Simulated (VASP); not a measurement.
# KLiI2 (R-3m) in VASP: relaxation of the atoms with PBE

Aim: the relaxation of the atoms of KLiI2 with PBE.

Everything below comes from runs of VASP 6.6.1. Logs are shortened: lines on timing, memory, paths and dates and some standing lists are left out, and cuts for length are marked.

**1. The cell of the first run**

The structure is trigonal, space group R-3m (No. 166). Conventional cell: a = 4.600 Å, b = 4.600 Å, c = 23.670 Å, α = 90.00°, β = 90.00°, γ = 120.00°. Li (site symmetry -3m) has 6 I at 3.12 Å within 4.1 Å. K (site symmetry -3m) has 6 I at 3.51 Å and 6 K at 4.60 Å and 6 Li at 4.76 Å within 4.8 Å. Within 4.3 Å of I (site symmetry 3m) lie 3 Li at 3.12 Å and 3 K at 3.51 Å and 3 I at 4.23 Å.

**2. Relaxation of the atoms, PBE (strain zz of +0.005)**

Input file INCAR:

```
SYSTEM = KLiI2
ALGO = Normal ; EDIFF = 1E-7
EDIFFG = -0.002 ; ENCUT = 520
GGA = PE ; IBRION = 2
ISIF = 2 ; ISMEAR = 0
LASPH = .TRUE. ; LCHARG = .FALSE.
LREAL = .FALSE. ; LWAVE = .FALSE.
NELM = 100 ; NSW = 50
PREC = Accurate ; SIGMA = 0.01
```

Input file KPOINTS:

```
k-points
0
G
  6 6 6
  0 0 0
```

Input file POSCAR:

```
KLiI2
1.0
    2.2998741028      1.3278329324      7.8899604344
   -2.2998741028      1.3278329324      7.8899604344
    0.0000000000     -2.6556658647      7.8899604344
Li K I
1 1 2
Direct
    1.0000000000      0.0000000000      0.0000000000
    0.5000000000      0.5000000000      0.5000000000
    0.2639019645      0.2639019645      0.2639019645
    0.7360980355      0.7360980355      0.7360980355
```

Potentials or basis: VASP PAW PBE potentials, release 64 (Li_sv, K_sv, I).

Started as:

```sh
cat potpaw_PBE.64/Li_sv/POTCAR potpaw_PBE.64/K_sv/POTCAR potpaw_PBE.64/I/POTCAR > POTCAR
mpirun -np 1 vasp_std > vasp.out
```

OUTCAR:

```text
SYSTEM = KLiI2
   EDIFF = 1E-7
   EDIFFG = -0.002
   ENCUT = 520
   GGA = PE
   IBRION = 2
   ISIF = 2
   ISMEAR = 0
   LASPH = .TRUE.
   LREAL = .FALSE.
   NELM = 100
   NSW = 50
   PREC = Accurate

 ion  position               nearest neighbor table
   1  0.000  0.000  0.000-
   2  0.500  0.500  0.500-   3 3.51   3 3.51   4 3.51   4 3.51   3 3.51   4 3.51
   3  0.264  0.264  0.264-   2 3.51   2 3.51   2 3.51
   4  0.736  0.736  0.736-   2 3.51   2 3.51   2 3.51

  LATTYP: Found a trigonal (rhomboedric) cell.
 ALAT       =     8.3249046146
 COS(alpha) =     0.8473560523

  Lattice vectors:

 A1 = (   2.2998741028,   1.3278329324,   7.8899604344)
 A2 = (  -2.2998741028,   1.3278329324,   7.8899604344)
 A3 = (   0.0000000000,  -2.6556658647,   7.8899604344)

Analysis of symmetry for initial positions (statically):
=====================================================================
 Subroutine PRICEL returns:
 Original cell was already a primitive cell.

 Routine SETGRP: Setting up the symmetry group for a
 trigonal (rhombohedral) supercell.

 Subroutine GETGRP returns: Found 12 space group operations
 (whereof 12 operations were pure point group operations)
 out of a pool of 12 trial point group operations.

The static configuration has the point symmetry D_3d.

Analysis of symmetry for dynamics (positions and initial velocities):
=====================================================================
 Subroutine PRICEL returns:
 Original cell was already a primitive cell.

 Routine SETGRP: Setting up the symmetry group for a
 trigonal (rhombohedral) supercell.

 Subroutine GETGRP returns: Found 12 space group operations
 (whereof 12 operations were pure point group operations)
 out of a pool of 12 trial point group operations.

The dynamic configuration has the point symmetry D_3d.

 Subroutine INISYM returns: Found 12 space group operations
 (whereof 12 operations are pure point group operations),
 and found     1 'primitive' translations

----------------------------------------------------------------------------------------

                                     Primitive cell

  volume of cell :     144.5685

  direct lattice vectors                    reciprocal lattice vectors
     2.299874103  1.327832932  7.889960434     0.217403205  0.125517799  0.042247783
    -2.299874103  1.327832932  7.889960434    -0.217403205  0.125517799  0.042247783
     0.000000000 -2.655665865  7.889960434     0.000000000 -0.251035597  0.042247783

  length of vectors
[... 94 lines left out ...]
   POTIM  = 0.5000    time-step for ionic-motion
   TEBEG  =    0.0;   TEEND  =   0.0 temperature during run
   PSTRESS=    0.0 pullay stress
   NELECT =      26.0000    total number of electrons
   NUPDOWN=      -1.0000    fix difference up-down
   EMIN   =  10.00;   EMAX   =-10.00  energy-range for DOS
   EFERMI =   0.00;   METHOD = LEGACY
   ISMEAR =     0;   SIGMA  =   0.01  broadening in eV -4-tet -1-fermi 0-gaus
   EFERMI_NEDOS =   21; number of points for ismear=-14 and -15
   IALGO  =     38    algorithm
   IMIX   =      4    mixing-type and parameters
     AMIX     =   0.40;   BMIX     =  1.00
     AMIX_MAG =   1.60;   BMIX_MAG =  1.00
  volume/ion in A,a.u.               =      36.14       243.90
  Fermi-wavevector in a.u.,A,eV,Ry     =   0.924077  1.746252 11.618260  0.853918
  Thomas-Fermi vector in A             =   2.049783
   LORBIT       =      0    0 simple, 1 ext, 2 COOP (PROOUT), +10 PAW based schemes
   GGA     = PE    functional components
   LHFCALC =     F    Hartree Fock is set to
   AEXX    =    0.0000 exact exchange contribution
   IVDW    =     0    specifies the selected vdW correction
   LEPSILON=     F    determine dielectric tensor
   LRPA    =     F    only Hartree local field effects (RPA)
 conjugate gradient relaxation of ions
 non-spin polarized calculation
 Gauss-broadening in eV      SIGMA  =   0.01
  energy-cutoff  :      520.00
  volume of cell :      144.57
 maximum number of plane-waves:      3941
 NGX is ok and might be reduce to    64
   NGX = 31   NGY = 31   NGZ = 31

--------------------------------------- Ionic step        1  -------------------------------------------

 number of electron      26.0000001 magnetization

 Free energy of the ion-electron system (eV)
  ---------------------------------------------------
  ext. energy  EPLUGINS =         0.00000000
  ---------------------------------------------------
  free energy    TOTEN  =       -11.24559477 eV

  energy without entropy =      -11.24559477  energy(sigma->0) =      -11.24559477

------------------------ aborting loop because EDIFF is reached ----------------------------------------

  FORCE on cell =-STRESS in cart. coord.  units (eV):
  Direction    XX          YY          ZZ          XY          YZ          ZX
  --------------------------------------------------------------------------------------
  -------------------------------------------------------------------------------------
  Total       -0.0426595     -0.0426595     -0.1180195     -0.0000000     -0.0000000      0.0000000
  in kB       -0.4727730     -0.4727730     -1.3079485     -0.0000000     -0.0000000      0.0000000
  external PRESSURE =      -0.7511648 kB  Pullay stress =       0.0000000 kB
[... 139 lines left out ...]
--------------------------------------- Ionic step        5  -------------------------------------------

 number of electron      26.0000001 magnetization

 Free energy of the ion-electron system (eV)
  ---------------------------------------------------
  ext. energy  EPLUGINS =         0.00000000
  ---------------------------------------------------
  free energy    TOTEN  =       -11.24560435 eV

  energy without entropy =      -11.24560435  energy(sigma->0) =      -11.24560435

 E-fermi :   0.6658     XC(G=0):  -7.5319

 val. band max:        0.5466482899   @ k =   0.0000   0.0000   0.0000
 cond. band min:       4.3171712967   @ k =   0.0000   0.0000   0.0000
 fundamental gap:      3.7705230068
 Fermi energy:         0.6657534478

 k-point     1 :       0.0000    0.0000    0.0000
  band No.  band energies     occupation
      1     -44.8183      2.00000
      2     -28.2883      2.00000
      3     -11.8546      2.00000
      4     -11.7768      2.00000
      5     -11.7768      2.00000
      6     -10.4285      2.00000
[... 457 lines left out ...]
      4     -11.8133      2.00000
      5     -11.7735      2.00000
      6     -10.1066      2.00000
[... 9 lines left out ...]
     16       6.3361      0.00000
     17       7.1978      0.00000

 [... further k-points ...]
[... 5 lines left out ...]
  --------------------------------------------------------------------------------------
  -------------------------------------------------------------------------------------
  Total       -0.0440130     -0.0440130     -0.1183999     -0.0000000     -0.0000000     -0.0000000
  in kB       -0.4877730     -0.4877730     -1.3121651     -0.0000000     -0.0000000     -0.0000000
  external PRESSURE =      -0.7625704 kB  Pullay stress =       0.0000000 kB
[... 19 lines left out ...]
  FREE ENERGIE OF THE ION-ELECTRON SYSTEM (eV)
  ---------------------------------------------------
  free  energy   TOTEN  =       -11.2456043536 eV

  energy  without entropy=      -11.2456043536  energy(sigma->0) =      -11.24560435

 reached required accuracy - stopping structural energy minimisation
```

CONTCAR:

```text
KLiI2
   1.00000000000000
     2.2998741028000000    1.3278329324000000    7.8899604343999998
    -2.2998741028000000    1.3278329324000000    7.8899604343999998
     0.0000000000000000   -2.6556658647000000    7.8899604343999998
  Li              K               I
     1     1     2
Direct
     0.0000000000000000    0.0000000000000000    0.0000000000000000
     0.5000000000000000    0.5000000000000000    0.5000000000000000
     0.2639838675025262    0.2639838675025262    0.2639838675025262
     0.7360161324974739    0.7360161324974739    0.7360161324974739

  0.00000000E+00  0.00000000E+00  0.00000000E+00
  0.00000000E+00  0.00000000E+00  0.00000000E+00
  0.00000000E+00  0.00000000E+00  0.00000000E+00
  0.00000000E+00  0.00000000E+00  0.00000000E+00
```

Wall time 9.7 min (1 thread of AMD EPYC 7R43 (Zen 3), shared host); peak memory 0.63 GiB.

Results:

- Free energy: -11.2456 eV
- Energy gained by relaxing: 0.0 meV/atom
- Ionic steps: 5
- Band gap on the k mesh: 3.77 eV

Final structure:
```
CELL_PARAMETERS angstrom
2.29987 1.32783 7.88996
-2.29987 1.32783 7.88996
0.00000 -2.65567 7.88996
ATOMIC_POSITIONS crystal
Li 0.00000 0.00000 0.00000
K 0.50000 0.50000 0.50000
I 0.26398 0.26398 0.26398
I 0.73602 0.73602 0.73602
```

Levels at points of the mesh, in eV from the valence-band top:
```tsv
k point	band 11	band 12	band 13	band 14	band 15	band 16
(0.00, 0.00, 0.00)	-0.05	0.00	0.00	3.77	4.93	6.14
(0.50, 0.00, 0.00)	-0.81	-0.51	-0.21	5.27	5.54	6.10
(0.50, 0.50, 0.00)	-0.69	-0.39	-0.26	4.88	5.03	5.08
(0.50, 0.50, 0.50)	-0.19	-0.11	-0.11	4.75	5.04	5.52
```

Caveat: the cell differs from its parent crystal (strain zz of +0.005); the cutoff is under 1.25 times the usual one of these potentials, so pressure, stress and relaxed cells hold a basis-set (Pulay) error; spin-orbit coupling is left out, which moves the levels of the heavy elements. A k mesh can miss the band edges.
